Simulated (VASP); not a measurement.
A run of VASP 6.6.1 is set up as follows.

POSCAR

```
YV2ClO5
1.0
    3.8567183200      0.0000000000      0.0000000000
    0.0000000000      3.8372456400      0.0000000000
    0.0000000000      0.0000000000      7.4179046200
Y Cl V O
1 1 2 5
Direct
    0.0000000000      0.0000000000      0.5000000000
    0.0000000000      0.0000000000      0.0000000000
    0.5000000000      0.5000000000      0.2639900000
    0.5000000000      0.5000000000      0.7360100000
    0.5000000000      0.5000000000      0.0000000000
    0.5000000000      0.0000000000      0.3137000000
    0.5000000000      0.0000000000      0.6863000000
    0.0000000000      0.5000000000      0.3127000000
    0.0000000000      0.5000000000      0.6873000000
```

The input INCAR.step1:

```
SYSTEM = YV2ClO5
PREC = Accurate
ENCUT = 520
ISMEAR = -1
SIGMA = 0.0327
LREAL = .False.
LASPH = .True.
NELM = 60
NBANDS = 47
GGA = PE
ALGO = Normal
EDIFF = 1E-4
LWAVE = .True.
LCHARG = .False.
```

Contents of INCAR.step2:

```
SYSTEM = YV2ClO5
PREC = Accurate
ENCUT = 520
EDIFF = 1E-7
ISMEAR = -1
SIGMA = 0.0327
LREAL = .False.
LASPH = .True.
NELM = 60
ALGO = Normal
ISIF = 2
LWAVE = .False.
LCHARG = .False.
METAGGA = R2SCAN
LMIXTAU = .True.
NBANDS = 47
ISTART = 1
```

File KPOINTS:

```
Automatic mesh
0
Gamma
  5 5 3
  0 0 0
```

Potentials or basis: VASP PAW PBE potentials, release 64 (Y_sv, Cl, V_sv, O).

The run is started by

```bash
$ cat potpaw_PBE.64/Y_sv/POTCAR potpaw_PBE.64/Cl/POTCAR potpaw_PBE.64/V_sv/POTCAR potpaw_PBE.64/O/POTCAR > POTCAR
$ cp INCAR.step1 INCAR
$ mpirun -np 1 vasp_std > vasp.out
$ cp INCAR.step2 INCAR
$ mpirun -np 1 vasp_std > vasp.out
```

Problem. Estimate the largest force.

Solution. 3.551 eV/Å.

Problem. Estimate the band gap on the k mesh.

Solution. None (metal or under the smearing width).

Forces in eV/Å, atoms in the order of the input:
```
Y    0.000  0.000  0.000
Cl   0.000  0.000  0.000
V    0.000  0.000 -3.551
V    0.000  0.000  3.551
O    0.000  0.000  0.000
O    0.000  0.000  0.516
O    0.000  0.000 -0.516
O    0.000  0.000  0.561
O    0.000  0.000 -0.561
```

Caveat: the PAW data sets were made with another functional, which shifts forces and pressure a little; the run has no spin polarisation; semilocal functionals often make such compounds metallic where correlation or magnetic order opens a gap, which also shifts bond lengths. With open d or f shells a metallic result of r2SCAN can be an artefact of self-interaction; +U or a hybrid may open a gap.

The r2SCAN single point behind this (9 atoms in its input) took 5 min (wall time) on one MPI rank of Intel Xeon Platinum 8488C (Sapphire Rapids). The host was shared with other jobs, which can slow a run.
